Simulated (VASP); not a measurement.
OSZICAR of a VASP run on InAs (zinc blende):

OSZICAR:
```
       N       E                     dE             d eps       ncg     rms          rms(c)
DAV:   1     0.114540982062E+03    0.11454E+03   -0.82865E+03   754   0.145E+03
DAV:   2     0.315802670303E+00   -0.11423E+03   -0.11103E+03   789   0.333E+02
DAV:   3    -0.758550170719E+01   -0.79013E+01   -0.78636E+01   964   0.910E+01
DAV:   4    -0.779198254012E+01   -0.20648E+00   -0.20634E+00   847   0.164E+01
DAV:   5    -0.780309424452E+01   -0.11112E-01   -0.11111E-01  1121   0.345E+00    0.520E+00
DAV:   6    -0.752854476504E+01    0.27455E+00   -0.45523E-01  1133   0.138E+01    0.292E+00
DAV:   7    -0.749649156806E+01    0.32053E-01   -0.17464E-01  1076   0.445E+00    0.739E-01
DAV:   8    -0.749705373293E+01   -0.56216E-03   -0.17187E-02   942   0.199E+00    0.283E-01
DAV:   9    -0.749766826483E+01   -0.61453E-03   -0.13994E-03   924   0.448E-01    0.153E-01
DAV:  10    -0.749780333512E+01   -0.13507E-03   -0.22335E-04  1037   0.252E-01    0.938E-02
DAV:  11    -0.749784141981E+01   -0.38085E-04   -0.16522E-04   799   0.191E-01    0.887E-02
DAV:  12    -0.749784323147E+01   -0.18117E-05   -0.18816E-05   805   0.515E-02    0.138E-02
DAV:  13    -0.749784343741E+01   -0.20594E-06   -0.35388E-06   916   0.136E-02
   1 F= -.42996987E+01 E0= -.42996966E+01  d E =-.429970E+01
```

Task: Which electronic solver shows in the log?

Result: It is blocked Davidson (ALGO = Normal, or the opening steps of other solvers). The INCAR had ALGO = Normal.

Task: Can the final energy be trusted as converged?

Result: The run converged. It stopped with EDIFF = 1E-6, NELM = 100, NSW = 40 and EDIFFG = -0.02 after 1 ionic step (PBE GGA, plane waves, VASP's PBE PAW potentials (set 64)).

The compound is InAs in the zinc blende structure. This run relaxes it under an external pressure of 10 GPa (PSTRESS = 100), starting from a cell already compressed. The F on the last line therefore includes the pressure–volume term and is an enthalpy, which is why it differs from the last electronic energy E.
